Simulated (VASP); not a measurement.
# BaCaSe2 (CuAu-ordered zincblende type (invented)) (P-4m2) in VASP: further runs

Runs on BaCaSe2 (CuAu-ordered zincblende type (invented)). Level: PBE. Tasks: single point.

Program: VASP 6.6.1. These are calculated values, not measurements. Logs are shortened: lines on timing, memory, paths and dates and some standing lists are left out, and cuts for length are marked.

## 1. The cell of the first run

The structure is tetragonal, space group P-4m2 (No. 115). The conventional cell has a = 5.529 Å, b = 5.529 Å, c = 4.923 Å, α = 90.00°, β = 90.00°, γ = 90.00°. Within 3.8 Å of Ca (site symmetry -4m2) lie 4 Se at 2.89 Å. Within 4.4 Å of Ba (site symmetry -4m2) lie 8 Se at 3.21 to 4.31 Å. Se (site symmetry 2mm) has 2 Ca at 2.89 Å and 2 Ba at 3.21 Å within 3.8 Å.

## 2. Single point, PBE

File INCAR:

```
SYSTEM = BaCaSe2
  ALGO = Normal
  EDIFF = 1E-6
  ENCUT = 520
  GGA = PE
  ISIF = 2
  ISMEAR = 0
  LASPH = .True.
  LCHARG = .False.
  LREAL = .False.
  LWAVE = .False.
  NBANDS = 24
  NELM = 80
  PREC = Accurate
  SIGMA = 0.01
```

File KPOINTS:

```
k-points
0
Gamma
  6 6 4
  0 0 0
```

File POSCAR:

```
BaCaSe2
1.0
    5.5292268696      0.0000000000      0.0000000000
    0.0000000000      5.5292268696      0.0000000000
    0.0000000000      0.0000000000      4.9228458922
Ca Ba Se
1 1 2
Direct
    0.0000000000      0.0000000000      0.0000000000
    0.5000000000      0.5000000000      0.5000000000
    0.0000000000      0.5000000000      0.1705201039
    0.5000000000      0.0000000000      0.8294798961
```

Potentials or basis: VASP PAW PBE potentials, release 64 (Ca_sv, Ba_sv, Se).

On the command line:

```sh
cat potpaw_PBE.64/Ca_sv/POTCAR potpaw_PBE.64/Ba_sv/POTCAR potpaw_PBE.64/Se/POTCAR > POTCAR
mpirun -np 1 vasp_std > vasp.out
```

OUTCAR:

```text
SYSTEM = BaCaSe2
   EDIFF = 1E-6
   ENCUT = 520
   GGA = PE
   ISIF = 2
   ISMEAR = 0
   LASPH = .True.
   LREAL = .False.
   NELM = 80
   PREC = Accurate

 ion  position               nearest neighbor table
   1  0.000  0.000  0.000-   3 2.89   4 2.89   3 2.89   4 2.89
   2  0.500  0.500  0.500-   3 3.21   4 3.21   4 3.21   3 3.21
   3  0.000  0.500  0.171-   1 2.89   1 2.89   2 3.21   2 3.21
   4  0.500  0.000  0.829-   1 2.89   1 2.89   2 3.21   2 3.21

  LATTYP: Found a simple tetragonal cell.
 ALAT       =     5.5292268696
 C/A-ratio  =     0.8903316880

  Lattice vectors:

 A1 = (   5.5292268696,   0.0000000000,   0.0000000000)
 A2 = (   0.0000000000,   5.5292268696,   0.0000000000)
 A3 = (   0.0000000000,   0.0000000000,   4.9228458922)

Analysis of symmetry for initial positions (statically):
=====================================================================
 Subroutine PRICEL returns:
 Original cell was already a primitive cell.

 Routine SETGRP: Setting up the symmetry group for a
 simple tetragonal supercell.

 Subroutine GETGRP returns: Found  8 space group operations
 (whereof  8 operations were pure point group operations)
 out of a pool of 16 trial point group operations.

The static configuration has the point symmetry D_2d.

Analysis of symmetry for dynamics (positions and initial velocities):
=====================================================================
 Subroutine PRICEL returns:
 Original cell was already a primitive cell.

 Routine SETGRP: Setting up the symmetry group for a
 simple tetragonal supercell.

 Subroutine GETGRP returns: Found  8 space group operations
 (whereof  8 operations were pure point group operations)
 out of a pool of 16 trial point group operations.

The dynamic configuration has the point symmetry D_2d.

 Subroutine INISYM returns: Found  8 space group operations
 (whereof  8 operations are pure point group operations),
 and found     1 'primitive' translations

----------------------------------------------------------------------------------------

                                     Primitive cell

  volume of cell :     150.5030

  direct lattice vectors                    reciprocal lattice vectors
     5.529226870  0.000000000  0.000000000     0.180857111  0.000000000  0.000000000
     0.000000000  5.529226870  0.000000000     0.000000000  0.180857111  0.000000000
     0.000000000  0.000000000  4.922845892     0.000000000  0.000000000  0.203134533

  length of vectors
     5.529226870  5.529226870  4.922845892     0.180857111  0.180857111  0.203134533

  position of ions in fractional coordinates (direct lattice)
     0.000000000  0.000000000  0.000000000
     0.500000000  0.500000000  0.500000000
     0.000000000  0.500000000  0.170520104
     0.500000000  0.000000000  0.829479896

  ion indices of the primitive-cell ions
   primitive index   ion index
                 1           1
                 2           2
                 3           3
                 4           4

----------------------------------------------------------------------------------------

 KPOINTS: k-points

Automatic generation of k-mesh.
 Grid dimensions read from file:
 generate k-points for:    6    6    4

 Generating k-lattice:

  Cartesian coordinates                     Fractional coordinates (reciprocal lattice)
     0.030142852  0.000000000  0.000000000     0.166666667  0.000000000  0.000000000
     0.000000000  0.030142852  0.000000000     0.000000000  0.166666667  0.000000000
     0.000000000  0.000000000  0.050783633     0.000000000  0.000000000  0.250000000

  Length of vectors
     0.030142852  0.030142852  0.050783633

  Shift w.r.t. Gamma in fractional coordinates (k-lattice)
     0.000000000  0.000000000  0.000000000

 Subroutine IBZKPT returns following result:
 ===========================================

 Found     30 irreducible k-points:

 Following reciprocal coordinates:
            Coordinates               Weight
  0.000000  0.000000  0.000000      1.000000
  0.166667  0.000000  0.000000      4.000000
  0.333333  0.000000  0.000000      4.000000
  0.500000  0.000000  0.000000      2.000000
  0.166667  0.166667  0.000000      4.000000
  0.333333  0.166667  0.000000      8.000000
[... 16 lines left out ...]
  0.333333  0.000000  0.500000      4.000000
  0.500000  0.000000  0.500000      2.000000
 [... further k-points ...]
   k-points           NKPTS =     30   k-points in BZ     NKDIM =     30   number of bands    NBANDS=     24
   number of dos      NEDOS =    301   number of ions     NIONS =      4
   total plane-waves  NPLWV =  70560
   dimension x,y,z NGX =    42 NGY =   42 NGZ =   40
   dimension x,y,z NGXF=    84 NGYF=   84 NGZF=   80
   ions per type =               1   1   2
   NGX,Y,Z   is equivalent  to a cutoff of  12.63, 12.63, 13.51 a.u.
   NGXF,Y,Z  is equivalent  to a cutoff of  25.26, 25.26, 27.02 a.u.
 SYSTEM =  BaCaSe2
   PREC   = accura    normal or accurate (medium, high low for compatibility)
   ISTART =      0    job   : 0-new  1-cont  2-samecut
   ICHARG =      2    charge: 1-file 2-atom 10-const
   ISPIN  =      1    spin polarized calculation?
   LNONCOLLINEAR =      F non collinear calculations
   LSORBIT =      F    spin-orbit coupling
   LASPH  =      T    aspherical Exc in radial PAW
   ENCUT  =  520.0 eV  38.22 Ry    6.18 a.u.  10.28 10.28  9.15*2*pi/ulx,y,z
   NELM   =     80;   NELMIN=  2; NELMDL= -5     # of ELM steps
   EDIFF  = 0.1E-05   stopping-criterion for ELM
   LREAL  =      F    real-space projection
   EDIFFG = 0.1E-04   stopping-criterion for IOM
   NSW    =      0    number of steps for IOM
   IBRION =     -1    ionic relax: 0-MD 1-quasi-New 2-CG
   NFREE  =      0    steps in history (QN), initial steepest desc. (CG)
   ISIF   =      2    stress and relaxation
   ISYM   =      2    0-nonsym 1-usesym 2-fastsym
   POTIM  = 0.5000    time-step for ionic-motion
   TEBEG  =    0.0;   TEEND  =   0.0 temperature during run
   PSTRESS=    0.0 pullay stress
   NELECT =      32.0000    total number of electrons
   NUPDOWN=      -1.0000    fix difference up-down
   EMIN   =  10.00;   EMAX   =-10.00  energy-range for DOS
   EFERMI =   0.00;   METHOD = LEGACY
   ISMEAR =     0;   SIGMA  =   0.01  broadening in eV -4-tet -1-fermi 0-gaus
   EFERMI_NEDOS =   21; number of points for ismear=-14 and -15
   IALGO  =     38    algorithm
   IMIX   =      4    mixing-type and parameters
     AMIX     =   0.40;   BMIX     =  1.00
     AMIX_MAG =   1.60;   BMIX_MAG =  1.00
  volume/ion in A,a.u.               =      37.63       253.91
  Fermi-wavevector in a.u.,A,eV,Ry     =   0.977109  1.846469 12.990061  0.954743
  Thomas-Fermi vector in A             =   2.107781
   LORBIT       =      0    0 simple, 1 ext, 2 COOP (PROOUT), +10 PAW based schemes
   GGA     = PE    functional components
   LHFCALC =     F    Hartree Fock is set to
   AEXX    =    0.0000 exact exchange contribution
   IVDW    =     0    specifies the selected vdW correction
   LEPSILON=     F    determine dielectric tensor
   LRPA    =     F    only Hartree local field effects (RPA)
 non-spin polarized calculation
 Gauss-broadening in eV      SIGMA  =   0.01
  energy-cutoff  :      520.00
  volume of cell :      150.50
 maximum number of plane-waves:      4080
 NGX is ok and might be reduce to    42
   NGX = 21   NGY = 21   NGZ = 19

 number of electron      31.9999996 magnetization

 Free energy of the ion-electron system (eV)
  ---------------------------------------------------
  ext. energy  EPLUGINS =         0.00000000
  ---------------------------------------------------
  free energy    TOTEN  =       -18.01820514 eV

  energy without entropy =      -18.01820514  energy(sigma->0) =      -18.01820514

 E-fermi :   0.7840     XC(G=0):  -7.8659

 val. band max:        0.6294428967   @ k =   0.3333   0.3333   0.0000
 cond. band min:       2.6532521009   @ k =   0.0000   0.0000   0.0000
 fundamental gap:      2.0238092042
 Fermi energy:         0.7839889219

 k-point     1 :       0.0000    0.0000    0.0000
  band No.  band energies     occupation
      1     -39.4903      2.00000
      2     -25.9889      2.00000
      3     -20.6244      2.00000
      4     -20.4496      2.00000
      5     -20.4496      2.00000
      6     -11.3452      2.00000
[... 16 lines left out ...]
     23       5.6722      0.00000
     24       6.2536      0.00000

 k-point     2 :       0.1667    0.0000    0.0000
  band No.  band energies     occupation
      1     -39.4903      2.00000
      2     -25.9885      2.00000
      3     -20.6243      2.00000
      4     -20.4518      2.00000
      5     -20.4496      2.00000
      6     -11.4004      2.00000
[... 16 lines left out ...]
     23       5.5821      0.00000
     24       6.1087      0.00000

 k-point     3 :       0.3333    0.0000    0.0000
  band No.  band energies     occupation
      1     -39.4902      2.00000
      2     -25.9878      2.00000
      3     -20.6240      2.00000
      4     -20.4563      2.00000
      5     -20.4494      2.00000
      6     -11.5346      2.00000
[... 16 lines left out ...]
     23       5.7564      0.00000
     24       6.1970      0.00000
[... 514 lines left out ...]
 k-point    23 :       0.3333    0.0000    0.5000
  band No.  band energies     occupation
      1     -39.4901      2.00000
      2     -25.9839      2.00000
      3     -20.6289      2.00000
      4     -20.4558      2.00000
      5     -20.4489      2.00000
      6     -11.5281      2.00000
[... 16 lines left out ...]
     23       6.1696      0.00000
     24       6.2718      0.00000

 k-point    24 :       0.5000    0.0000    0.5000
  band No.  band energies     occupation
      1     -39.4901      2.00000
      2     -25.9836      2.00000
      3     -20.6288      2.00000
      4     -20.4581      2.00000
      5     -20.4489      2.00000
      6     -11.5064      2.00000
[... 16 lines left out ...]
     23       5.8790      0.00000
     24       6.4640      0.00000

 [... further k-points ...]

------------------------ aborting loop because EDIFF is reached ----------------------------------------

  FORCE on cell =-STRESS in cart. coord.  units (eV):
  Direction    XX          YY          ZZ          XY          YZ          ZX
  --------------------------------------------------------------------------------------
  -------------------------------------------------------------------------------------
  Total       -0.6004855     -0.6004855     -0.6851555      0.0000000      0.0000000      0.0000000
  in kB       -6.3924599     -6.3924599     -7.2938139      0.0000000      0.0000000      0.0000000
  external PRESSURE =      -6.6929112 kB  Pullay stress =       0.0000000 kB

 VOLUME and BASIS-vectors are now :
 -----------------------------------------------------------------------------
  energy-cutoff  :      520.00
  volume of cell :      150.50
      direct lattice vectors                 reciprocal lattice vectors
     5.529226870  0.000000000  0.000000000     0.180857111  0.000000000  0.000000000
     0.000000000  5.529226870  0.000000000     0.000000000  0.180857111  0.000000000
     0.000000000  0.000000000  4.922845892     0.000000000  0.000000000  0.203134533

 POSITION                                       TOTAL-FORCE (eV/Angst)
 -----------------------------------------------------------------------------------
      0.00000      0.00000      0.00000        -0.000000      0.000000      0.000000
      2.76461      2.76461      2.46142        -0.000000     -0.000000      0.000000
      0.00000      2.76461      0.83944        -0.000000      0.000000     -0.035537
      2.76461      0.00000      4.08340         0.000000      0.000000      0.035537
 -----------------------------------------------------------------------------------
    total drift:                                0.000000      0.000000     -0.000000

  FREE ENERGIE OF THE ION-ELECTRON SYSTEM (eV)
  ---------------------------------------------------
  free  energy   TOTEN  =       -18.0182051386 eV

  energy  without entropy=      -18.0182051386  energy(sigma->0) =      -18.01820514
```

Run time: 89 s. Hardware: 1 thread of Intel Xeon 6975P-C (Granite Rapids), shared host; peak memory 0.33 GiB.

Results:

```
Free energy            : -18.0182 eV
Pressure               : -0.7 GPa
Largest force          : 0.036 eV/Å
Band gap on the k mesh : 2.02 eV (least direct gap 2.38 eV)
```

Forces on the atoms (eV/Å):
```
Ca   0.000  0.000  0.000
Ba   0.000  0.000  0.000
Se   0.000  0.000 -0.036
Se   0.000  0.000  0.036
```

Levels at points of the mesh, in eV from the valence-band top:
```csv
k point,band 13,band 14,band 15,band 16,band 17,band 18,band 19,band 20
"(0.00, 0.00, 0.00)",-0.87,-0.36,-0.35,-0.35,2.02,3.27,3.64,3.88
"(0.50, 0.00, 0.00)",-1.06,-0.63,-0.39,-0.22,2.82,3.44,3.87,4.01
"(0.50, 0.50, 0.00)",-0.78,-0.28,-0.28,-0.05,2.99,3.51,3.51,4.07
"(0.00, 0.00, 0.50)",-1.34,-1.34,-0.38,-0.38,4.04,4.58,4.61,4.61
"(0.50, 0.00, 0.50)",-0.97,-0.97,-0.58,-0.34,3.47,3.71,4.20,4.58
"(0.50, 0.50, 0.50)",-1.21,-0.77,-0.77,-0.20,2.80,3.96,3.96,4.28
```

Caveat: spin-orbit coupling is left out, which moves the levels of the heavy elements. A k mesh can miss the band edges.

## 3. Single point, PBE

This run uses another cell than the first one, of 39.30 Å³/atom.

File INCAR:

```
ALGO = Normal ; EDIFF = 1E-6
ENCUT = 520 ; GGA = PE
ISIF = 2 ; ISMEAR = 0
LASPH = True ; LCHARG = True
LELF = True ; LREAL = False
LVHAR = True ; LWAVE = False
NBANDS = 24 ; NELM = 100
PREC = Accurate ; SIGMA = 0.01
```

File KPOINTS:

```
k-points
0
Gamma
  6 6 4
```

File POSCAR:

```
BaCaSe2
1.0
    5.5009329328      0.0000000000      0.0000000000
    0.0000000000      5.5009329328      0.0000000000
    0.0000000000      0.0000000000      5.1946668990
Ca Ba Se
1 1 2
Direct
    0.0000000000      0.0000000000      0.0000000000
    0.5000000000      0.5000000000      0.5000000000
    0.0000000000      0.5000000000      0.1822445737
    0.5000000000      0.0000000000      0.8177554263
```

Potentials or basis: VASP PAW PBE potentials, release 64 (Ca_sv, Ba_sv, Se).

On the command line:

```sh
cat potpaw_PBE.64/Ca_sv/POTCAR potpaw_PBE.64/Ba_sv/POTCAR potpaw_PBE.64/Se/POTCAR > POTCAR
mpirun -np 1 vasp_std > vasp.out
```

OUTCAR:

```text
EDIFF = 1E-6
   ENCUT = 520
   GGA = PE
   ISIF = 2
   ISMEAR = 0
   LASPH = True
   LREAL = False
   NELM = 100
   PREC = Accurate

 ion  position               nearest neighbor table
   1  0.000  0.000  0.000-   3 2.91   4 2.91   3 2.91   4 2.91
   2  0.500  0.500  0.500-   3 3.21   4 3.21   4 3.21   3 3.21
   3  0.000  0.500  0.182-   1 2.91   1 2.91   2 3.21   2 3.21
   4  0.500  0.000  0.818-   1 2.91   1 2.91   2 3.21   2 3.21

  LATTYP: Found a simple tetragonal cell.
 ALAT       =     5.5009329328
 C/A-ratio  =     0.9443247105

  Lattice vectors:

 A1 = (   5.5009329328,   0.0000000000,   0.0000000000)
 A2 = (   0.0000000000,   5.5009329328,   0.0000000000)
 A3 = (   0.0000000000,   0.0000000000,   5.1946668990)

Analysis of symmetry for initial positions (statically):
=====================================================================
 Subroutine PRICEL returns:
 Original cell was already a primitive cell.

 Routine SETGRP: Setting up the symmetry group for a
 simple tetragonal supercell.

 Subroutine GETGRP returns: Found  8 space group operations
[... 168 lines left out ...]
  energy without entropy =      -17.97491677  energy(sigma->0) =      -17.97491677

 E-fermi :   0.4713     XC(G=0):  -7.6674

 val. band max:        0.3988940877   @ k =   0.5000   0.3333   0.0000
 cond. band min:       2.4535657456   @ k =   0.0000   0.0000   0.0000
 fundamental gap:      2.0546716579
 Fermi energy:         0.4712818949

 k-point     1 :       0.0000    0.0000    0.0000
  band No.  band energies     occupation
      1     -39.7543      2.00000
      2     -26.2521      2.00000
      3     -20.8769      2.00000
      4     -20.7106      2.00000
      5     -20.7106      2.00000
      6     -11.6284      2.00000
[... 637 lines left out ...]
     23       5.5027      0.00000
     24       6.0813      0.00000

 [... further k-points ...]

------------------------ aborting loop because EDIFF is reached ----------------------------------------

  FORCE on cell =-STRESS in cart. coord.  units (eV):
  Direction    XX          YY          ZZ          XY          YZ          ZX
  --------------------------------------------------------------------------------------
  -------------------------------------------------------------------------------------
  Total       -0.9812968     -0.9812968     -1.0597503      0.0000000      0.0000000      0.0000000
  in kB      -10.0018556    -10.0018556    -10.8014911      0.0000000      0.0000000      0.0000000
  external PRESSURE =     -10.2684008 kB  Pullay stress =       0.0000000 kB

 VOLUME and BASIS-vectors are now :
 -----------------------------------------------------------------------------
  energy-cutoff  :      520.00
  volume of cell :      157.19
      direct lattice vectors                 reciprocal lattice vectors
     5.500932933  0.000000000  0.000000000     0.181787346  0.000000000  0.000000000
     0.000000000  5.500932933  0.000000000     0.000000000  0.181787346  0.000000000
     0.000000000  0.000000000  5.194666899     0.000000000  0.000000000  0.192505125

 POSITION                                       TOTAL-FORCE (eV/Angst)
 -----------------------------------------------------------------------------------
      0.00000      0.00000      0.00000         0.000000     -0.000000      0.000000
      2.75047      2.75047      2.59733         0.000000      0.000000      0.000000
      0.00000      2.75047      0.94670         0.000000     -0.000000     -0.037560
      2.75047      0.00000      4.24797        -0.000000     -0.000000      0.037560
 -----------------------------------------------------------------------------------
    total drift:                                0.000000      0.000000     -0.000000

  FREE ENERGIE OF THE ION-ELECTRON SYSTEM (eV)
  ---------------------------------------------------
  free  energy   TOTEN  =       -17.9749167741 eV

  energy  without entropy=      -17.9749167741  energy(sigma->0) =      -17.97491677
```

OSZICAR:

```text
N       E                     dE             d eps       ncg     rms          rms(c)
DAV:   1     0.235798803245E+03    0.23580E+03   -0.13334E+04  1448   0.114E+03
DAV:   2    -0.106748220363E+01   -0.23687E+03   -0.22532E+03  1864   0.255E+02
DAV:   3    -0.180965095372E+02   -0.17029E+02   -0.16917E+02  2152   0.676E+01
DAV:   4    -0.189186740591E+02   -0.82216E+00   -0.82087E+00  2432   0.126E+01
DAV:   5    -0.189320629301E+02   -0.13389E-01   -0.13388E-01  1944   0.175E+00    0.602E+00
DAV:   6    -0.180164488906E+02    0.91561E+00   -0.16774E+00  1896   0.506E+00    0.351E+00
DAV:   7    -0.179547257652E+02    0.61723E-01   -0.84130E-01  2152   0.347E+00    0.158E+00
DAV:   8    -0.179666508910E+02   -0.11925E-01   -0.99317E-02  1832   0.156E+00    0.442E-01
DAV:   9    -0.179721822584E+02   -0.55314E-02   -0.17031E-02  1888   0.707E-01    0.166E-01
DAV:  10    -0.179744692760E+02   -0.22870E-02   -0.24594E-03  1864   0.236E-01    0.553E-02
DAV:  11    -0.179748762637E+02   -0.40699E-03   -0.50369E-04  1880   0.103E-01    0.221E-02
DAV:  12    -0.179749113286E+02   -0.35065E-04   -0.91709E-05  1808   0.519E-02    0.661E-03
DAV:  13    -0.179749147515E+02   -0.34229E-05   -0.48276E-06  2136   0.106E-02    0.325E-03
DAV:  14    -0.179749166076E+02   -0.18561E-05   -0.30372E-06  1496   0.928E-03    0.114E-03
DAV:  15    -0.179749167741E+02   -0.16649E-06   -0.22704E-07  1376   0.316E-03
   1 F= -.17974917E+02 E0= -.17974917E+02  d E =-.324499E-26
```

It took 80 s on 1 thread of Intel Xeon 6975P-C (Granite Rapids), shared host; peak memory 0.33 GiB.

What came out:

```
Free energy            : -17.9749 eV
Pressure               : -1.0 GPa
Largest force          : 0.038 eV/Å
Band gap on the k mesh : 2.05 eV (least direct gap 2.47 eV)
```

Forces on the atoms (eV/Å):
```
Ca   0.000  0.000  0.000
Ba   0.000  0.000  0.000
Se   0.000  0.000 -0.038
Se   0.000  0.000  0.038
```

Caveat: spin-orbit coupling is left out, which moves the levels of the heavy elements.
